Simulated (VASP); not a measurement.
Here is the system:

```
CELL_PARAMETERS angstrom
      6.67177     0.00000     0.00000
      0.00000     2.72374     0.00000
      0.00000     0.00000    24.48196
ATOMIC_POSITIONS crystal
  Ir 0.67475 0.25000 0.32818
  Ir 0.99631 0.75000 0.35731
  Ir 0.32725 0.25000 0.38510
  Ir 0.66292 0.75000 0.41932
  Ir 0.00467 0.25000 0.45299
  Ir 0.33648 0.75000 0.48414
  Ir 0.66352 0.25000 0.51586
  Ir 0.99533 0.75000 0.54701
  Ir 0.33708 0.25000 0.58068
  Ir 0.67275 0.75000 0.61490
  Ir 0.00369 0.25000 0.64269
  Ir 0.32525 0.75000 0.67182
```

Method: r2SCAN meta-GGA, VASP's PBE PAW potentials (set 64) (plane waves; VASP). Run with PREC = Normal, EDIFF = 1E-5, 400 eV cut-off, 4×10×1 Γ-centred mesh, first-order Methfessel-Paxton smearing of 0.10 eV, potentials Ir.

Question: The ions are relaxed. Give the cell that the relaxation ends in.

Answer: 
```
CELL_PARAMETERS angstrom
      6.67177     0.00000     0.00000
      0.00000     2.72374     0.00000
      0.00000     0.00000    24.48196
ATOMIC_POSITIONS crystal
  Ir 0.67696 0.25000 0.33016
  Ir 0.99939 0.75000 0.35855
  Ir 0.33013 0.25000 0.38381
  Ir 0.66330 0.75000 0.42144
  Ir 0.00370 0.25000 0.45316
  Ir 0.33511 0.75000 0.48334
  Ir 0.66489 0.25000 0.51666
  Ir 0.99630 0.75000 0.54684
  Ir 0.33670 0.25000 0.57856
  Ir 0.66987 0.75000 0.61619
  Ir 0.00061 0.25000 0.64145
  Ir 0.32304 0.75000 0.66984
```

Question: How much energy does the relaxation gain?

Answer: The energy (σ→0) changes by -4.1 meV/atom, in 14 ionic steps.

The cell is a thin slab with vacuum, built from Ir (fcc): (211) face.
